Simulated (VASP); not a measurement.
Given:

```yaml
crystal:
  lattice:
    - [0.00000, 3.13843, 3.13843]
    - [3.13843, 0.00000, 3.13843]
    - [3.13843, 3.13843, 0.00000]
  atoms:
    - { symbol: Mg, position: [0.25000, 0.25000, 0.25000] }
    - { symbol: Mg, position: [0.75000, 0.75000, 0.75000] }
    - { symbol: Si, position: [0.00000, 0.00000, 0.00000] }
```

These are optB88-vdW, VASP's PBE PAW potentials (set 64) (plane waves; VASP) values and carry that method's errors. Settings: 520 eV cut-off, 6×6×6 Γ-centred mesh, Gaussian smearing of 0.050 eV, potentials Mg Si.

**Question.** Give the stress tensor in GPa (positive for a compressed cell).

**Answer.** 
```
1.76  0.00  0.00
0.00  1.76  0.00
0.00  0.00  1.76
```
The pressure is its mean diagonal, 1.76 GPa.

The compound is Mg2Si in the antifluorite structure. This cell is one point of a volume scan, at 0.97 of the reference volume.
